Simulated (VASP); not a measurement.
All values below come from PBE GGA, VASP's PBE PAW potentials (set 64) (plane waves; VASP).

Input for VASP

**POSCAR**
```
CoGa
2.879550
  0.9998001238   0.0000000000  -0.0199960025
  0.0000000000   0.9998001238   0.0000000000
 -0.0199960025   0.0000000000   0.9998001238
Ga Co
1 1
Cart
  0.4899020607   0.4999000619   0.4899020607
  0.0000000000   0.0000000000   0.0000000000
```

File KPOINTS:
```
Automatic mesh
0
Gamma
12 12 12
0 0 0
```

INCAR:
```
# general
SYSTEM  = CoGa
PREC    = Accurate
ENCUT   = 480   # plane-wave cut-off (eV)
LREAL   = .FALSE.   # projection in real space or not
LASPH   = .TRUE.   # aspherical one-centre terms

# electronic loop
EDIFF   = 1E-7
NELM    = 100   # most electronic steps
ALGO    = Normal
LMAXMIX = 4

# smearing
ISMEAR  = 1
SIGMA   = 0.1

# functional
GGA     = PE   # PBE

# ions
ISIF    = 2   # forces and stress, cell fixed

# output
LWAVE   = .FALSE.
LCHARG  = .FALSE.
```

POTCAR, in this order: Ga_d Co (PBE.64 set). Program: vasp_std.

Estimate the energy per atom (σ→0), band gap (on the k-mesh).

- energy per atom (σ→0): -5.233 eV/atom
- band gap (on the k-mesh): none (metal, semimetal or under 0.01 eV)

File OSZICAR:
```
...
DAV:   7    -0.104872924006E+02    0.20661E+01   -0.95160E+00  9269   0.472E+01    0.173E+00
DAV:   8    -0.104724461590E+02    0.14846E-01   -0.24817E-01 10810   0.547E+00    0.670E-01
DAV:   9    -0.104659050679E+02    0.65411E-02   -0.21083E-02 12297   0.230E+00    0.139E-01
DAV:  10    -0.104656339594E+02    0.27111E-03   -0.68114E-04 11801   0.373E-01    0.689E-02
DAV:  11    -0.104656234127E+02    0.10547E-04   -0.89661E-05 13238   0.170E-01    0.139E-02
DAV:  12    -0.104656225295E+02    0.88323E-06   -0.53303E-06 13972   0.398E-02    0.291E-03
DAV:  13    -0.104656224314E+02    0.98065E-07   -0.41348E-07  9840   0.990E-03
   1 F= -.10465622E+02 E0= -.10465829E+02  d E =0.619941E-03
```

The compound is CoGa in the CsCl type structure. This cell was strained or had an atom moved on purpose. The run is not spin-polarised, so no magnetic state was tried.
